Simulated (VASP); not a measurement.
# YbS (Fm-3m) in VASP: single point with PBEsol+U

Aim: the single point of YbS with PBEsol+U.

Program: VASP 6.6.1. These are calculated values, not measurements. Logs are shortened: lines on timing, memory, paths and dates and some standing lists are left out, and cuts for length are marked.

### Step 1. The crystal as given

Symmetry: Fm-3m, No. 225, cubic system. The conventional cell has a = 5.585 Å, b = 5.585 Å, c = 5.585 Å, α = 90.00°, β = 90.00°, γ = 90.00°. Yb (site symmetry m-3m) has 6 S at 2.79 Å as nearest neighbours. S (site symmetry m-3m) has 6 Yb at 2.79 Å as nearest neighbours.

The cell was built by a generator and needn't be a form met in nature.

### Step 2. Single point, PBEsol+U, collinear spin, typed start

File INCAR:

```
PREC     = Accurate       # precision mode
ENCUT    = 520            # plane-wave cutoff, eV
EDIFF    = 1E-6           # SCF threshold, eV
ISMEAR   = -1             # smearing method
SIGMA    = 0.04           # smearing width, eV
LREAL    = False          # projectors in reciprocal space
LASPH    = True           # aspherical terms in the spheres
NELM     = 150            # most SCF steps
ALGO     = Normal         # electronic algorithm
ISIF     = 2              # what is computed and relaxed
LWAVE    = False          # write WAVECAR
LCHARG   = True           # write CHGCAR
ISPIN    = 2              # spin polarisation
MAGMOM   = 1 0            # initial moments
LORBIT   = 11             # projections on sites
LMAXMIX  = 6              # l up to which the mixer works
LDAU     = True           # DFT+U
LDAUTYPE = 2            
LDAUL    = 3 -1           # shell
LDAUU    = 4.8 0          # U, eV
LDAUJ    = 0 0          
LDAUPRINT= 1            
GGA      = PS             # functional
LELF     = True           # ELF
LVHAR    = True         
NBANDS   = 26             # bands
```

File KPOINTS:

```
regular mesh
0
Gamma
  8 8 8
```

File POSCAR:

```
YbS
1.0
    0.0000000000      2.7923886230      2.7923886230
    2.7923886230      0.0000000000      2.7923886230
    2.7923886230      2.7923886230      0.0000000000
Yb S
1 1
Direct
    0.0000000000      0.0000000000      0.0000000000
    0.5000000000      0.5000000000      0.5000000000
```

Potentials or basis: VASP PAW PBE potentials, release 64 (Yb, S).

Started as:

```bash
> cat potpaw_PBE.64/Yb/POTCAR potpaw_PBE.64/S/POTCAR > POTCAR
> mpirun -np 1 vasp_std > vasp.out
```

OUTCAR:

```text
PREC = Accurate
   ENCUT = 520
   EDIFF = 1E-6
   ISMEAR = -1
   LREAL = False
   LASPH = True
   NELM = 150
   ISIF = 2
   ISPIN = 2
   LORBIT = 11
   GGA = PS

 ion  position               nearest neighbor table
   1  0.000  0.000  0.000-   2 2.79   2 2.79   2 2.79   2 2.79   2 2.79   2 2.79
   2  0.500  0.500  0.500-   1 2.79   1 2.79   1 2.79   1 2.79   1 2.79   1 2.79

  LATTYP: Found a face centered cubic cell.
 ALAT       =     5.5847772460

  Lattice vectors:

 A1 = (   0.0000000000,   2.7923886230,   2.7923886230)
 A2 = (   2.7923886230,   0.0000000000,   2.7923886230)
 A3 = (   2.7923886230,   2.7923886230,   0.0000000000)

Analysis of symmetry for initial positions (statically):
=====================================================================
 Subroutine PRICEL returns:
 Original cell was already a primitive cell.

 Routine SETGRP: Setting up the symmetry group for a
 face centered cubic supercell.

 Subroutine GETGRP returns: Found 48 space group operations
 (whereof 48 operations were pure point group operations)
 out of a pool of 48 trial point group operations.

The static configuration has the point symmetry O_h .

Analysis of symmetry for dynamics (positions and initial velocities):
=====================================================================
 Subroutine PRICEL returns:
 Original cell was already a primitive cell.

 Routine SETGRP: Setting up the symmetry group for a
 face centered cubic supercell.

 Subroutine GETGRP returns: Found 48 space group operations
 (whereof 48 operations were pure point group operations)
 out of a pool of 48 trial point group operations.

The dynamic configuration has the point symmetry O_h .

Analysis of structural, dynamic, and magnetic symmetry:
=====================================================================
 Subroutine PRICEL returns:
 Original cell was already a primitive cell.

[... 185 lines left out ...]
  o =  0.9858  v =  0.6124 -0.0000 -0.7906 -0.0000 -0.0000  0.0000  0.0000  0.0000  0.0000  0.0000  0.0000  0.0000  0.0000  0.0000      0.0000  0.0000  0.0000  0.0000  0.0000  0.0000  0.0000  0.0000  0.0000  0.0000  0.0000  0.0000  0.0000  0.0000
  o =  0.9858  v =  0.0000  0.0000 -0.0000  0.0000 -0.7906  0.0024 -0.6124  0.0000  0.0000  0.0000  0.0000  0.0000  0.0000  0.0000      0.0000  0.0000  0.0000  0.0000  0.0000  0.0000  0.0000  0.0000  0.0000  0.0000  0.0000  0.0000  0.0000  0.0000
  o =  0.9858  v =  0.0000 -0.0000  0.0000 -0.0000  0.0019  1.0000  0.0015  0.0000  0.0000  0.0000  0.0000  0.0000  0.0000  0.0000      0.0000  0.0000  0.0000  0.0000  0.0000  0.0000  0.0000  0.0000  0.0000  0.0000  0.0000  0.0000  0.0000  0.0000
  o =  0.9858  v =  0.0000  0.0000  0.0000  0.0000  0.0000  0.0000  0.0000  0.0000 -0.0000  0.0000 -0.0000 -0.0048  1.0000 -0.0037      0.0000  0.0000  0.0000  0.0000  0.0000  0.0000  0.0000  0.0000  0.0000  0.0000  0.0000  0.0000  0.0000  0.0000
  o =  0.9858  v =  0.0000  0.0000  0.0000  0.0000  0.0000  0.0000  0.0000  0.6124  0.0000 -0.7906  0.0000 -0.0000  0.0000  0.0000      0.0000  0.0000  0.0000  0.0000  0.0000  0.0000  0.0000  0.0000  0.0000  0.0000  0.0000  0.0000  0.0000  0.0000
  o =  0.9858  v =  0.0000  0.0000  0.0000  0.0000  0.0000  0.0000  0.0000 -0.0000  0.0000 -0.0000  0.0000 -0.7906 -0.0061 -0.6124      0.0000  0.0000  0.0000  0.0000  0.0000  0.0000  0.0000  0.0000  0.0000  0.0000  0.0000  0.0000  0.0000  0.0000

 number of electron      30.0000015 magnetization       0.0000107

 Free energy of the ion-electron system (eV)
  ---------------------------------------------------
  ext. energy  EPLUGINS =         0.00000000
  ---------------------------------------------------
  free energy    TOTEN  =       -12.01991585 eV

  energy without entropy =      -12.01861555  energy(sigma->0) =      -12.01926570

 E-fermi :   3.8964     XC(G=0): -10.7088

 val. band max:        3.8837872075   @ k =   0.5000   0.5000   0.0000
 cond. band min:       4.1628836157   @ k =   0.3750   0.3750   0.0000
 fundamental gap:      0.2790964082
 Fermi energy:         3.8963741356

 spin component 1

 k-point     1 :       0.0000    0.0000    0.0000
  band No.  band energies     occupation
      1     -46.1411      1.00000
      2     -18.6247      1.00000
      3     -18.6247      1.00000
      4     -18.6247      1.00000
      5      -9.6924      1.00000
      6       1.5654      1.00000
[... 1385 lines left out ...]
     25      16.4313      0.00000
     26      17.6938      0.00000

 [... further k-points ...]

------------------------ aborting loop because EDIFF is reached ----------------------------------------

  FORCE on cell =-STRESS in cart. coord.  units (eV):
  Direction    XX          YY          ZZ          XY          YZ          ZX
  --------------------------------------------------------------------------------------
  -------------------------------------------------------------------------------------
  Total       -0.3137276     -0.3137276     -0.3137276      0.0000000     -0.0000000      0.0000000
  in kB      -11.5426558    -11.5426558    -11.5426558      0.0000000     -0.0000000      0.0000000
  external PRESSURE =     -11.5426558 kB  Pullay stress =       0.0000000 kB

 VOLUME and BASIS-vectors are now :
 -----------------------------------------------------------------------------
  energy-cutoff  :      520.00
  volume of cell :       43.55
      direct lattice vectors                 reciprocal lattice vectors
     0.000000000  2.792388623  2.792388623    -0.179058171  0.179058171  0.179058171
     2.792388623  0.000000000  2.792388623     0.179058171 -0.179058171  0.179058171
     2.792388623  2.792388623  0.000000000     0.179058171  0.179058171 -0.179058171

 POSITION                                       TOTAL-FORCE (eV/Angst)
 -----------------------------------------------------------------------------------
      0.00000      0.00000      0.00000        -0.000000      0.000000      0.000000
      2.79239      2.79239      2.79239         0.000000     -0.000000      0.000000
 -----------------------------------------------------------------------------------
    total drift:                               -0.000000      0.000000      0.000000

  FREE ENERGIE OF THE ION-ELECTRON SYSTEM (eV)
  ---------------------------------------------------
  free  energy   TOTEN  =       -12.0199158540 eV

  energy  without entropy=      -12.0186155524  energy(sigma->0) =      -12.01926570

 total charge

# of ion       s       p       d       f       tot
--------------------------------------------------
    1        2.103   6.071   0.348  13.778  22.300
    2        1.307   2.456   0.000   0.000   3.763
--------------------------------------------------
tot          3.410   8.527   0.348  13.778  26.064

 magnetization (x)

# of ion       s       p       d       f       tot
--------------------------------------------------
    1        0.000   0.000   0.000  -0.000  -0.000
    2        0.000  -0.000   0.000   0.000  -0.000
--------------------------------------------------
tot          0.000   0.000   0.000  -0.000  -0.000
```

Run time: 64 s. Hardware: 1 thread of Intel Xeon 6975P-C (Granite Rapids), shared host; peak memory 0.23 GiB.

What came out:

| Property | Result |
| --- | --- |
| Free energy | -12.0199 eV |
| Pressure | -1.2 GPa |
| Band gap on the k mesh | none (metal or under the smearing width) |
| Net moment | 0.00 μB per cell |
| Valence electrons inside the program's atomic spheres | Yb 22.30; S 3.76 |

Eigenvalues of the final occupation matrices:
```csv
site,spin,trace,eigenvalues
site 1 f,1,6.89,0.98 0.98 0.98 0.98 0.99 0.99 0.99
site 1 f,2,6.89,0.98 0.98 0.98 0.98 0.99 0.99 0.99
```

Caveat: the PAW data sets were made with another functional, which shifts forces and pressure a little; spin-orbit coupling is left out, which moves the levels of the heavy elements. The state reached can hang on the start; a lower one may exist.
